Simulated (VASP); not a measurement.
Input of a VASP 6.6.1 run:

INCAR

```
SYSTEM = SiGeO4
ALGO = Fast
EDIFF = 1E-6
ENCUT = 520
GGA = PE
ISIF = 2
ISMEAR = 0
LASPH = .True.
LCHARG = .False.
LREAL = Auto
LWAVE = .False.
NBANDS = 102
NELM = 100
PREC = Accurate
SIGMA = 0.03
```

File KPOINTS:

```
k-points
0
Gamma
  6 6 4
  0 0 0
```

POSCAR

```
SiGeO4
1.0
    4.4811150335      0.0000000000      0.0000000000
    0.0000000000      4.4811150335      0.0000000000
    0.0000000000      0.0000000000     11.0728155323
Ge O Si
4 16 4
Direct
    0.0000000000      0.0000000000      0.0000000000
    0.5000000000      0.5000000000      0.1312902480
    0.0000000000      0.0000000000      0.2625804960
    0.5000000000      0.5000000000      0.3938707440
    0.6940000000      0.6940000000      0.0000000000
    0.3060000000      0.3060000000      0.0000000000
    0.8060000000      0.1940000000      0.1312902480
    0.1940000000      0.8060000000      0.1312902480
    0.6940000000      0.6940000000      0.2625804960
    0.3060000000      0.3060000000      0.2625804960
    0.8060000000      0.1940000000      0.3938707440
    0.1940000000      0.8060000000      0.3938707440
    0.6940000000      0.6940000000      0.5191776270
    0.3060000000      0.3060000000      0.5191776270
    0.8060000000      0.1940000000      0.6376827903
    0.1940000000      0.8060000000      0.6376827903
    0.6940000000      0.6940000000      0.7561879537
    0.3060000000      0.3060000000      0.7561879537
    0.8060000000      0.1940000000      0.8746931170
    0.1940000000      0.8060000000      0.8746931170
    0.0000000000      0.0000000000      0.5191776270
    0.5000000000      0.5000000000      0.6376827903
    0.0000000000      0.0000000000      0.7561879537
    0.5000000000      0.5000000000      0.8746931170
```

Potentials or basis: VASP PAW PBE potentials, release 64 (Ge_d, O, Si).

Run with:

```bash
$ cat potpaw_PBE.64/Ge_d/POTCAR potpaw_PBE.64/O/POTCAR potpaw_PBE.64/Si/POTCAR > POTCAR
$ mpirun -np 1 vasp_std > vasp.out
```

(1) What does it give for the band gap on the k mesh?

(2) Predict the pressure.

(3) What does it give for the largest force?

Results:

(1) 2.20 eV, direct.

(2) -8.3 GPa.

(3) 1.722 eV/Å.

Run time: the PBE single point behind this (24 atoms in its input) took 13 min on one MPI rank of Intel Xeon Platinum 8488C (Sapphire Rapids). The host was shared with other jobs, which can slow a run.
